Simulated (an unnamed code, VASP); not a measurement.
# GaHNF (H-GaN-F chair monolayer): VASP beside the unnamed code, part 2 of 2

Aim: how closely do two programs agree when they are given the same cell, functional and k mesh?  The cell is taken from a series of runs on this material, whose earlier steps may have relaxed or scaled it; both programs get it as it stands.

VASP 6.6.1 and the unnamed code.

So far: Starting point; the unnamed code: relaxation, PBE with D3(BJ).

### 3. VASP: single point, PBE with D3(BJ)

Level of this step: PBE with D3(BJ); plane waves and PAW (F, N, Ga_d, H) (VASP).

The same cell, functional, mesh and smearing now go to VASP, with its own data sets and cutoff.

Lines of VASP's logs that name or quote its potential files are left out.

INCAR

```
SYSTEM = GaHNF
PREC = Accurate
ENCUT = 520
EDIFF = 1E-06
NELM = 120
ISMEAR = -1
SIGMA = 0.05
LREAL = .FALSE.
ALGO = Normal
GGA = PE
IVDW = 12
NBANDS = 19
LORBIT = 11
LWAVE = .FALSE.
LCHARG = .FALSE.
ISIF = 2
LDIPOL = .TRUE.
IDIPOL = 3
DIPOL = 0.5 0.5 0.498
LVHAR = .TRUE.
LASPH = .TRUE.
GGA_COMPAT = .FALSE.
EFERMI = MIDGAP
NELMDL = -8
```

POSCAR

```
GaHNF
1.0
    3.1845000000      0.0000000000      0.0000000000
   -1.5922500000      2.7578580000      0.0000000000
    0.0000000000      0.0000000000     37.9533330000
F N Ga H
1 1 1 1
Direct
    0.6666666667      0.3333333333      0.4545055371
    0.6666666667      0.3333333333      0.4882311654
    0.3333333334      0.6666666666      0.5051817979
    0.3333333334      0.6666666666      0.5454944629
```

KPOINTS

```
Automatic mesh
0
Gamma
12 12 1
0 0 0
```

Potentials, in the order of the species: F, N, Ga_d and H (PBE family, release 64).

Launch:

```sh
$ mpirun -np 1 vasp_std
```

Numbers of over 12 decimals in the logs are rounded to 6 here.

What it wrote:

```text
[banner, memory and clock lines left out]
running    1 mpi-ranks, on    1 nodes
 distrk:  each k-point on    1 cores,    1 groups
 distr:  one band on    1 cores,    1 groups

 POSCAR found type information on POSCAR F N GaH
 POSCAR found :  4 types and       4 ions
 LDA part: xc-table for (Slater+PW92), standard interpolation
 POSCAR, INCAR and KPOINTS ok, starting setup
 FFT: planning ... GRIDC
 FFT: planning ... GRID_SOFT
 FFT: planning ... GRID
 WAVECAR not read
 entering main loop
       N       E                     dE             d eps       ncg     rms          rms(c)
DAV:   1     0.224066765859E+03    0.22407E+03   -0.10711E+04   834   0.107E+03
DAV:   2     0.237712372184E+02   -0.20030E+03   -0.18795E+03  1001   0.244E+02
DAV:   3    -0.162204085940E+02   -0.39992E+02   -0.38959E+02   926   0.116E+02
DAV:   4    -0.178547574461E+02   -0.16343E+01   -0.16322E+01  1115   0.280E+01
DAV:   5    -0.178740416381E+02   -0.19284E-01   -0.19273E-01   959   0.278E+00
DAV:   6    -0.178747101286E+02   -0.66849E-03   -0.66847E-03  1047   0.508E-01
DAV:   7    -0.178747182973E+02   -0.81687E-05   -0.81686E-05   977   0.468E-02
DAV:   8    -0.178747185040E+02   -0.20665E-06   -0.20650E-06   971   0.896E-03    0.875E+00
DAV:   9    -0.164518028172E+02    0.14229E+01   -0.33393E+00  1150   0.248E+01    0.400E+00
DAV:  10    -0.162825815741E+02    0.16922E+00   -0.79292E-01   953   0.683E+00    0.184E+00
DAV:  11    -0.162772828224E+02    0.52988E-02   -0.16408E-01  1005   0.379E+00    0.476E-01
DAV:  12    -0.162762162056E+02    0.10666E-02   -0.28175E-02   984   0.201E+00    0.179E-01
DAV:  13    -0.162760217845E+02    0.19442E-03   -0.30342E-03   948   0.760E-01    0.565E-02
DAV:  14    -0.162759585688E+02    0.63216E-04   -0.69803E-04   931   0.215E-01    0.433E-02
[...]
DAV:  20    -0.162762536570E+02   -0.81084E-04   -0.11959E-05   899   0.195E-02    0.215E-03
DAV:  21    -0.162763146186E+02   -0.60962E-04   -0.19199E-06   831   0.997E-03    0.137E-03
DAV:  22    -0.162763443391E+02   -0.29721E-04   -0.82932E-07   760   0.616E-03    0.138E-03
DAV:  23    -0.162763561085E+02   -0.11769E-04   -0.37542E-07   782   0.402E-03    0.422E-04
DAV:  24    -0.162763639977E+02   -0.78891E-05   -0.28689E-07   768   0.310E-03    0.745E-04
DAV:  25    -0.162763665306E+02   -0.25330E-05   -0.54229E-08   796   0.252E-03    0.240E-04
DAV:  26    -0.162763682226E+02   -0.16920E-05   -0.54967E-08   760   0.162E-03    0.266E-04
DAV:  27    -0.162763688899E+02   -0.66732E-06   -0.99613E-09   734   0.854E-04
   1 F= -.16592226E+02 E0= -.16592226E+02  d E =-.107453E-13
```

Hardware: 1 MPI rank of Intel Xeon Platinum 8375C at 2.90GHz (Ice Lake), shared host.

From OUTCAR (step 3):

```text
ion  position               nearest neighbor table
   1  0.667  0.333  0.455-   2 1.28
   2  0.667  0.333  0.488-   1 1.28   3 1.95   3 1.95   3 1.95
   3  0.333  0.667  0.505-   4 1.53   2 1.95   2 1.95   2 1.95
   4  0.333  0.667  0.545-   3 1.53

  LATTYP: Found a hexagonal cell.
 ALAT       =     3.1845000000
 C/A-ratio  =    11.9181450777

 Subroutine GETGRP returns: Found  6 space group operations
 (whereof  6 operations were pure point group operations)

The static configuration has the point symmetry C_3v.

 Found     19 irreducible k-points:

   k-points           NKPTS =     19   k-points in BZ     NKDIM =     19   number of bands    NBANDS=     19

   dimension x,y,z NGX =    24 NGY =   24 NGZ =  288
   dimension x,y,z NGXF=    48 NGYF=   48 NGZF=  576

   ENCUT  =  520.0 eV  38.22 Ry    6.18 a.u.   5.92  5.92 70.57*2*pi/ulx,y,z

   NELECT =      26.0000    total number of electrons

 k-points in reciprocal lattice and weights: Automatic mesh
   0.00000000  0.00000000  0.00000000       0.007
   0.08333333  0.00000000  0.00000000       0.042
   0.16666667  0.00000000  0.00000000       0.042
   0.25000000  0.00000000  0.00000000       0.042
   0.33333333  0.00000000  0.00000000       0.042
   0.41666667  0.00000000  0.00000000       0.042
   0.50000000  0.00000000  0.00000000       0.021
   0.08333333  0.08333333  0.00000000       0.042
   0.16666667  0.08333333  0.00000000       0.083
[...]
0.33333333  0.25000000  0.00000000       0.083
   0.33333333  0.33333333  0.00000000       0.014

 dipolmoment           0.000000      0.000000      0.022196 electrons x Angstroem

 average (electrostatic) potential at core
       1 -86.5010       2 -75.1593       3 -74.3487       4 -39.9135

 E-fermi :  -3.9800

 k-point     1 :       0.0000    0.0000    0.0000
  band No.  band energies     occupation
    ...
      9     -11.6137      2.00000
     10     -11.6137      2.00000
     11      -8.5667      2.00000
     12      -5.4701      2.00000
     13      -5.4701      2.00000
     14      -2.4899      0.00000
     15      -0.4923      0.00000
     16       0.7370      0.00000
     17       0.9870      0.00000
     18       1.3118      0.00000
    ...

 k-point     2 :       0.0833    0.0000    0.0000
  band No.  band energies     occupation
    ...
      9     -11.7169      2.00000
     10     -11.6419      2.00000
     11      -8.5249      2.00000
     12      -5.7795      2.00000
     13      -5.5487      2.00000
     14      -2.1410      0.00000
     15      -0.3612      0.00000
     16       0.8751      0.00000
     17       1.1246      0.00000
     18       1.4486      0.00000
    ...

 k-point     3 :       0.1667    0.0000    0.0000
  band No.  band energies     occupation
    ...
      9     -11.9900      2.00000
     10     -11.7195      2.00000
     11      -8.4640      2.00000
     12      -6.3806      2.00000
     13      -5.7532      2.00000
     14      -1.3913      0.00000
     15      -0.0032      0.00000
     16       1.2813      0.00000
     17       1.5334      0.00000
     18       1.8258      0.00000
    ...

 Edisp (eV)   -0.31586

  Total       1.58482     1.58482    12.93611     0.00000     0.00000     0.00000
  in kB       7.61775     7.61775    62.18008     0.00000     0.00000     0.00000
  external pressure =       25.81 kB  Pullay stress =        0.00 kB

  energy-cutoff  :      520.00
  volume of cell :      333.32
      direct lattice vectors                 reciprocal lattice vectors
     3.184500000  0.000000000  0.000000000     0.314021039  0.181300125  0.000000000
    -1.592250000  2.757858000  0.000000000     0.000000000  0.362600250  0.000000000
     0.000000000  0.000000000 37.953333000     0.000000000  0.000000000  0.026348147

 POSITION                                       TOTAL-FORCE (eV/Angst)
 -----------------------------------------------------------------------------------
      1.59225      0.91929     17.25000         0.000000      0.000000     -8.681857
      1.59225      0.91929     18.53000        -0.000000      0.000000      6.524688
      0.00000      1.83857     19.17333         0.000000      0.000000      1.815883
      0.00000      1.83857     20.70333        -0.000000     -0.000000      0.341285
 -----------------------------------------------------------------------------------
    total drift:                                0.000000     -0.000001     -0.000997

  FREE ENERGIE OF THE ION-ELECTRON SYSTEM (eV)
  ---------------------------------------------------
  free  energy   TOTEN  =       -16.5922257605 eV

  energy  without entropy=      -16.5922257605  energy(sigma->0) =      -16.59222576

 vacuum level on the upper side and lower side of the slab         1.338         0.880

 total charge
# of ion       s       p       d       tot
------------------------------------------
    1        1.753   4.401   0.000   6.154
    2        1.233   2.562   0.000   3.794
    3        0.851   0.985  10.123  11.959
    4        0.547   0.011   0.000   0.558
--------------------------------------------------
tot          4.383   7.959  10.123  22.465

[... 3 further parts left out ...]
```

The gap is read on the k-mesh alone, so it is an upper bound where the band edges lie off the mesh.

### 4. Side by side

Known differences besides the PAW data sets themselves: the unnamed code cuts the interaction across the vacuum, VASP repeats the sheet with a dipole correction; the cutoff is 420 eV in the unnamed code and 520 eV in VASP. Total energies have different zeros and are not compared.

Forces (eV/Å; atoms numbered as in POSCAR):

```
atom       unnamed x, y, z          VASP x, y, z
  F1  0.000, 0.000, -8.062  0.000, 0.000, -8.682
  N2   0.000, 0.000, 5.951   0.000, 0.000, 6.525
 Ga3   0.000, 0.000, 1.735   0.000, 0.000, 1.816
  H4   0.000, 0.000, 0.376   0.000, 0.000, 0.341
```

The forces differ by 245 meV/Å r.m.s., which is 7.7 % of the r.m.s. force of 3.18 eV/Å (both taken over all components).

### 5. What came out

```
r.m.s. force difference (single point, PBE with D3(BJ)) : 7.7 % of the r.m.s. force
```

**Reading.** The r.m.s. force difference is 7.7 % of the r.m.s. force (single point, PBE with D3(BJ)), beyond the 3 % picked in this series as the mark of a large difference. No further run finished for the single point, PBE with D3(BJ) pair, so its cause stays open. 1 further run on this material is not shown. Differences of this kind measure data sets and numerical settings, not the functional's error against experiment.

[Lines on the potential files, build, host, timing and source positions are cut from VASP's logs without a mark.]

[Logs are printed without paths, hosts, clocks, repeated set-up lines and the standing remarks that a program may print on its own settings, such as how far it seeks lower states.]

[Hosts, paths, dates, database ids (printed as entryN), source tags and the programs' standing remarks are cut or masked in the printed files.]
